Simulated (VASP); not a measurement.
Calculation: LDA (Ceperley-Alder, Perdew-Zunger), VASP's LDA PAW potentials (set 64) (plane waves; VASP).

Input for VASP

**INCAR**
```
SYSTEM = ZrN
PREC = Accurate
ENCUT = 520
EDIFF = 1E-7
NELM = 100
ALGO = Normal
LREAL = .FALSE.
LASPH = .TRUE.
ISMEAR = -5
LMAXMIX = 4
LWAVE = .FALSE.
LCHARG = .TRUE.
LORBIT = 11
NEDOS = 601
ISIF = 2
```

### POSCAR
```
ZrN
3.2020730
  0.0000000000   0.7071067438   0.7071067438
  0.7071067438   0.0000000000   0.7071067438
  0.7071067438   0.7071067438   0.0000000000
Zr N
1 1
Cartesian
  0.0000000000   0.0000000000   0.0000000000
  0.7071067438   0.7071067438   0.7071067438
```

### KPOINTS
```
Automatic mesh
0
Gamma
16 16 16
0 0 0
```

POTCAR, in this order: Zr_sv N (LDA.64 set). Program: vasp_std.

Question: What will the output report for the number of irreducible k-points (NKPTS), largest plane-wave count, number of space-group operations, FFT grid (NGX, NGY, NGZ)?

Answer: 
| Property | Value |
|---|---|
| number of irreducible k-points (NKPTS) | 145 |
| largest plane-wave count | 638 |
| number of space-group operations | 48 |
| FFT grid (NGX, NGY, NGZ) | 24 × 24 × 24 |

The compound is ZrN in the rock salt structure. It was relaxed first. The electron count is odd and the run is not spin-polarised, which forces a metal.
